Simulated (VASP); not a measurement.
# Be3PbO (Pm-3m) in VASP: a series of runs, part 2 of 2

VASP 6.6.1.

## Step 3: Relaxation of cell and atoms, PBEsol

This run uses another cell than the first one, of 14.19 Å³/atom.

Input file INCAR:

```
SYSTEM = Be3PbO
PREC = Accurate
ENCUT = 600
EDIFF = 1E-7
ISMEAR = 0
SIGMA = 0.05
LREAL = .False.
LASPH = .True.
NELM = 80
ALGO = Normal
ISIF = 3
LWAVE = .False.
LCHARG = .False.
GGA = PS
IBRION = 2
NSW = 80
EDIFFG = -0.02
```

Input file KPOINTS:

```
Automatic mesh
0
Gamma
  6 6 6
  0 0 0
```

Input file POSCAR:

```
Be3PbO
1.0
    4.1400000000      0.0000000000      0.0000000000
    0.0000000000      4.1400000000      0.0000000000
    0.0000000000      0.0000000000      4.1400000000
Pb O Be
1 1 3
Direct
    0.0000000000      0.0000000000      0.0000000000
    0.5000000000      0.5000000000      0.5000000000
    0.5000000000      0.5000000000      0.0000000000
    0.0000000000      0.5000000000      0.5000000000
    0.5000000000      0.0000000000      0.5000000000
```

Potentials or basis: VASP PAW PBE potentials, release 64 (Pb_d, O, Be).

Run with:

```bash
cat potpaw_PBE.64/Pb_d/POTCAR potpaw_PBE.64/O/POTCAR potpaw_PBE.64/Be/POTCAR > POTCAR
mpirun -np 1 vasp_std > vasp.out
```

OUTCAR:

```text
SYSTEM = Be3PbO
   PREC = Accurate
   ENCUT = 600
   EDIFF = 1E-7
   ISMEAR = 0
   LREAL = .False.
   LASPH = .True.
   NELM = 80
   ISIF = 3
   GGA = PS
   IBRION = 2
   NSW = 80
   EDIFFG = -0.02

 ion  position               nearest neighbor table
   1  0.000  0.000  0.000-   3 2.93   4 2.93   5 2.93   4 2.93   5 2.93   3 2.93   4 2.93   4 2.93
                             3 2.93   5 2.93   5 2.93   3 2.93
   2  0.500  0.500  0.500-   3 2.07   4 2.07   5 2.07   3 2.07   5 2.07   4 2.07
   3  0.500  0.500  0.000-   2 2.07   2 2.07   1 2.93   1 2.93   1 2.93   1 2.93
   4  0.000  0.500  0.500-   2 2.07   2 2.07   1 2.93   1 2.93   1 2.93   1 2.93
   5  0.500  0.000  0.500-   2 2.07   2 2.07   1 2.93   1 2.93   1 2.93   1 2.93

  LATTYP: Found a simple cubic cell.
 ALAT       =     4.1400000000

  Lattice vectors:

 A1 = (   4.1400000000,   0.0000000000,   0.0000000000)
 A2 = (   0.0000000000,   4.1400000000,   0.0000000000)
 A3 = (   0.0000000000,   0.0000000000,   4.1400000000)

Analysis of symmetry for initial positions (statically):
=====================================================================
 Subroutine PRICEL returns:
 Original cell was already a primitive cell.

 Routine SETGRP: Setting up the symmetry group for a
 simple cubic supercell.

 Subroutine GETGRP returns: Found 48 space group operations
 (whereof 48 operations were pure point group operations)
 out of a pool of 48 trial point group operations.

The static configuration has the point symmetry O_h .

Analysis of symmetry for dynamics (positions and initial velocities):
=====================================================================
 Subroutine PRICEL returns:
 Original cell was already a primitive cell.

 Routine SETGRP: Setting up the symmetry group for a
 simple cubic supercell.

 Subroutine GETGRP returns: Found 48 space group operations
 (whereof 48 operations were pure point group operations)
 out of a pool of 48 trial point group operations.

The dynamic configuration has the point symmetry O_h .

 Subroutine INISYM returns: Found 48 space group operations
 (whereof 48 operations are pure point group operations),
 and found     1 'primitive' translations

----------------------------------------------------------------------------------------

                                     Primitive cell

  volume of cell :      70.9579

  direct lattice vectors                    reciprocal lattice vectors
     4.140000000  0.000000000  0.000000000     0.241545894  0.000000000  0.000000000
     0.000000000  4.140000000  0.000000000     0.000000000  0.241545894  0.000000000
     0.000000000  0.000000000  4.140000000     0.000000000  0.000000000  0.241545894

  length of vectors
     4.140000000  4.140000000  4.140000000     0.241545894  0.241545894  0.241545894

  position of ions in fractional coordinates (direct lattice)
     0.000000000  0.000000000  0.000000000
     0.500000000  0.500000000  0.500000000
     0.500000000  0.500000000  0.000000000
     0.000000000  0.500000000  0.500000000
     0.500000000  0.000000000  0.500000000

  ion indices of the primitive-cell ions
   primitive index   ion index
                 1           1
                 2           2
                 3           3
                 4           4
                 5           5

----------------------------------------------------------------------------------------

 KPOINTS: Automatic mesh

Automatic generation of k-mesh.
 Grid dimensions read from file:
 generate k-points for:    6    6    6

 Generating k-lattice:

  Cartesian coordinates                     Fractional coordinates (reciprocal lattice)
     0.040257649  0.000000000  0.000000000     0.166666667  0.000000000  0.000000000
     0.000000000  0.040257649  0.000000000     0.000000000  0.166666667  0.000000000
     0.000000000  0.000000000  0.040257649     0.000000000  0.000000000  0.166666667

  Length of vectors
     0.040257649  0.040257649  0.040257649

  Shift w.r.t. Gamma in fractional coordinates (k-lattice)
     0.000000000  0.000000000  0.000000000

 Subroutine IBZKPT returns following result:
 ===========================================

 Found     20 irreducible k-points:

 Following reciprocal coordinates:
            Coordinates               Weight
  0.000000  0.000000  0.000000      1.000000
  0.166667  0.000000  0.000000      6.000000
  0.333333  0.000000  0.000000      6.000000
  0.500000  0.000000  0.000000      3.000000
  0.166667  0.166667  0.000000     12.000000
  0.333333  0.166667  0.000000     24.000000
[... 12 lines left out ...]
  0.500000  0.500000  0.333333      6.000000
  0.500000  0.500000  0.500000      1.000000
   k-points           NKPTS =     20   k-points in BZ     NKDIM =     20   number of bands    NBANDS=     17
   number of dos      NEDOS =    301   number of ions     NIONS =      5
   total plane-waves  NPLWV =  46656
   dimension x,y,z NGX =    36 NGY =   36 NGZ =   36
   dimension x,y,z NGXF=    72 NGYF=   72 NGZF=   72
   ions per type =               1   1   3
   NGX,Y,Z   is equivalent  to a cutoff of  14.46, 14.46, 14.46 a.u.
   NGXF,Y,Z  is equivalent  to a cutoff of  28.91, 28.91, 28.91 a.u.
 SYSTEM =  Be3PbO
   PREC   = accura    normal or accurate (medium, high low for compatibility)
   ISTART =      0    job   : 0-new  1-cont  2-samecut
   ICHARG =      2    charge: 1-file 2-atom 10-const
   ISPIN  =      1    spin polarized calculation?
   LNONCOLLINEAR =      F non collinear calculations
   LSORBIT =      F    spin-orbit coupling
   LASPH  =      T    aspherical Exc in radial PAW
   ENCUT  =  600.0 eV  44.10 Ry    6.64 a.u.   8.27  8.27  8.27*2*pi/ulx,y,z
   NELM   =     80;   NELMIN=  2; NELMDL= -5     # of ELM steps
   EDIFF  = 0.1E-06   stopping-criterion for ELM
   LREAL  =      F    real-space projection
   EDIFFG = -.2E-01   stopping-criterion for IOM
   NSW    =     80    number of steps for IOM
   IBRION =      2    ionic relax: 0-MD 1-quasi-New 2-CG
   NFREE  =      1    steps in history (QN), initial steepest desc. (CG)
   ISIF   =      3    stress and relaxation
   ISYM   =      2    0-nonsym 1-usesym 2-fastsym
   POTIM  = 0.5000    time-step for ionic-motion
   TEBEG  =    0.0;   TEEND  =   0.0 temperature during run
   PSTRESS=    0.0 pullay stress
   NELECT =      26.0000    total number of electrons
   NUPDOWN=      -1.0000    fix difference up-down
   EMIN   =  10.00;   EMAX   =-10.00  energy-range for DOS
   EFERMI =   0.00;   METHOD = LEGACY
   ISMEAR =     0;   SIGMA  =   0.05  broadening in eV -4-tet -1-fermi 0-gaus
   EFERMI_NEDOS =   21; number of points for ismear=-14 and -15
   IALGO  =     38    algorithm
   IMIX   =      4    mixing-type and parameters
     AMIX     =   0.40;   BMIX     =  1.00
     AMIX_MAG =   1.60;   BMIX_MAG =  1.00
  volume/ion in A,a.u.               =      14.19        95.77
  Fermi-wavevector in a.u.,A,eV,Ry     =   1.171473  2.213763 18.671941  1.372349
  Thomas-Fermi vector in A             =   2.307916
   LORBIT       =      0    0 simple, 1 ext, 2 COOP (PROOUT), +10 PAW based schemes
   GGA     = PS    functional components
   LHFCALC =     F    Hartree Fock is set to
   AEXX    =    0.0000 exact exchange contribution
   IVDW    =     0    specifies the selected vdW correction
   LEPSILON=     F    determine dielectric tensor
   LRPA    =     F    only Hartree local field effects (RPA)
 conjugate gradient relaxation of ions
 non-spin polarized calculation
 Gauss-broadening in eV      SIGMA  =   0.05
  energy-cutoff  :      600.00
  volume of cell :       70.96
 maximum number of plane-waves:      2401
 NGX is ok and might be reduce to    36
   NGX = 17   NGY = 17   NGZ = 17

--------------------------------------- Ionic step        1  -------------------------------------------

 number of electron      25.9999999 magnetization

 Free energy of the ion-electron system (eV)
  ---------------------------------------------------
  ext. energy  EPLUGINS =         0.00000000
  ---------------------------------------------------
  free energy    TOTEN  =       -20.68719660 eV

  energy without entropy =      -20.68255049  energy(sigma->0) =      -20.68487355

------------------------ aborting loop because EDIFF is reached ----------------------------------------

  FORCE on cell =-STRESS in cart. coord.  units (eV):
  Direction    XX          YY          ZZ          XY          YZ          ZX
  --------------------------------------------------------------------------------------
  -------------------------------------------------------------------------------------
  Total       -7.0639426     -7.0639426     -7.0639426      0.0000000      0.0000000     -0.0000000
  in kB     -159.4985435   -159.4985435   -159.4985435      0.0000000      0.0000000     -0.0000000
  external PRESSURE =    -159.4985435 kB  Pullay stress =       0.0000000 kB
[... 63 lines left out ...]
  energy  without entropy=      -21.5458130775  energy(sigma->0) =      -21.54708116

--------------------------------------- Ionic step        3  -------------------------------------------

 number of electron      25.9999998 magnetization

 Free energy of the ion-electron system (eV)
  ---------------------------------------------------
  ext. energy  EPLUGINS =         0.00000000
  ---------------------------------------------------
  free energy    TOTEN  =       -21.55436772 eV

  energy without entropy =      -21.55184587  energy(sigma->0) =      -21.55310680

 E-fermi :   9.0244     XC(G=0): -11.1432

 val. band max:        8.8152301928   @ k =   0.3333   0.3333   0.0000
 cond. band min:       9.0483728247   @ k =   0.5000   0.3333   0.1667
 fundamental gap:      0.2331426319
 Fermi energy:         9.0243780752

 k-point     1 :       0.0000    0.0000    0.0000
  band No.  band energies     occupation
      1     -12.3614      2.00000
      2      -8.2846      2.00000
      3      -8.2846      2.00000
      4      -8.1486      2.00000
      5      -8.1486      2.00000
      6      -8.1486      2.00000
[... 9 lines left out ...]
     16      11.9531      0.00000
     17      12.7837      0.00000
[... 410 lines left out ...]
  FREE ENERGIE OF THE ION-ELECTRON SYSTEM (eV)
  ---------------------------------------------------
  free  energy   TOTEN  =       -21.5543677242 eV

  energy  without entropy=      -21.5518458747  energy(sigma->0) =      -21.55310680

 reached required accuracy - stopping structural energy minimisation
```

CONTCAR:

```text
Be3PbO
   1.00000000000000
     3.8350068280741478    0.0000000000000000   -0.0000000000000000
     0.0000000000000000    3.8350068280741478    0.0000000000000000
     0.0000000000000000    0.0000000000000000    3.8350068280741478
  Pb              O               Be
     1     1     3
Direct
     0.0000000000000000    0.0000000000000000    0.0000000000000000
     0.5000000000000000    0.5000000000000000    0.5000000000000000
     0.5000000000000000    0.5000000000000000    0.0000000000000000
     0.0000000000000000    0.5000000000000000    0.5000000000000000
     0.5000000000000000    0.0000000000000000    0.5000000000000000

  0.00000000E+00  0.00000000E+00  0.00000000E+00
  0.00000000E+00  0.00000000E+00  0.00000000E+00
  0.00000000E+00  0.00000000E+00  0.00000000E+00
  0.00000000E+00  0.00000000E+00  0.00000000E+00
  0.00000000E+00  0.00000000E+00  0.00000000E+00
```

It took 1.8 min on 1 thread of Intel Xeon 8259CL, shared host; peak memory 0.23 GiB.

What came out:

* Free energy: -21.5544 eV
* Relaxed volume: 11.28 Å³/atom
* Relaxed cell: a = 3.835 Å, b = 3.835 Å, c = 3.835 Å, α = 90.00°, β = 90.00°, γ = 90.00°
* Space group after relaxing (to 0.1 Å): Pm-3m (No. 221)
* Energy gained by relaxing: 173.4 meV/atom
* Ionic steps: 3
* Pressure after relaxing: 0.0 GPa
* Band gap on the k mesh: zero (bands 13 and 14 overlap by 0.47 eV)

Step by step:
```
step  energy change (eV)  largest force (eV/Å)  pressure (GPa)  volume (Å³)
   1              0.0000                0.0000          -15.95        70.96
   2             -0.8612                0.0000           -1.93        57.42
   3             -0.8672                0.0000            0.05        56.40
```

Final structure:
```yaml
crystal:
  lattice:
    - [3.83501, 0.00000, 0.00000]
    - [0.00000, 3.83501, 0.00000]
    - [0.00000, 0.00000, 3.83501]
  atoms:
    - { symbol: Pb, position: [0.00000, 0.00000, 0.00000] }
    - { symbol: O, position: [0.50000, 0.50000, 0.50000] }
    - { symbol: Be, position: [0.50000, 0.50000, 0.00000] }
    - { symbol: Be, position: [0.00000, 0.50000, 0.50000] }
    - { symbol: Be, position: [0.50000, 0.00000, 0.50000] }
```

Caveat: the volume moved by over 15 % at a fixed basis, so the end points are rough; semilocal functionals underestimate gaps, so a narrow gap can read as zero; the PAW data sets were made with another functional, which shifts forces and pressure a little; spin-orbit coupling is left out, which moves the levels of the heavy elements.
